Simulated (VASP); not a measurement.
Consider the following.

```xyz
4
Lattice="1.6020 -2.7748 0.0000 1.6020 2.7748 0.0000 0.0000 0.0000 5.4750" Properties=species:S:1:pos:R:3 pbc="T T T"
Mn     0.0000     0.0000     2.7375
Mn     0.0000     0.0000     0.0000
As     1.6020     0.9249     1.3687
As     1.6020    -0.9249     4.1062
```
Starting moments (μB, in the order of the record's atoms Mn Mn As As): 1.8 1.8 -0.1 -0.1.

Method: LDA (Ceperley-Alder, Perdew-Zunger), VASP's LDA PAW potentials (set 64) (plane waves; VASP). Numerical set-up: 500 eV cut-off, 11×11×6 Γ-centred mesh, first-order Methfessel-Paxton smearing of 0.10 eV, potentials Mn_pv As.

Energy and stress use the plane-wave basis of the starting cell.

**Question.** The ions, cell shape and volume at an external pressure of 30.0 GPa are relaxed. Predict the relaxed structure.

**Answer.** 
```xyz
4
Lattice="1.5691 -2.7177 0.0000 1.5691 2.7177 0.0000 0.0000 0.0000 5.4680" Properties=species:S:1:pos:R:3 pbc="T T T"
Mn     0.0000     0.0000     2.7340
Mn     0.0000     0.0000     0.0000
As     1.5691     0.9059     1.3670
As     1.5691    -0.9059     4.1010
```
Space group P6_3/mmc (194), at a tolerance of 0.03 Å. The cell ends with 0.00 μB, on the sites 0.00 0.00 0.00 0.00 μB.

**Question.** How do energy and volume change from the first to the last step?

**Answer.** The energy (σ→0) changes by +81.0 meV/atom and the volume by -4.2 %, in 9 ionic steps.

```csv
step,E(σ→0) (eV),max force (eV/Å),pressure (GPa),volume (Å³)
1,-31.3500,0.000,19.86,48.68
2,-30.1552,0.000,57.82,43.45
3,-31.0733,0.000,28.64,46.93
4,-31.0406,0.000,29.89,46.75
5,-31.0335,0.000,30.11,46.71
6,-31.0167,0.000,30.59,46.59
7,-31.0022,0.000,30.92,46.51
8,-31.0794,0.000,27.90,46.93
9,-31.0260,0.000,30.00,46.63
```

The compound is MnAs in the NiAs type structure. This run relaxes it under an external pressure of 30 GPa. Symmetry was kept, so distortions that lower it aren't found.
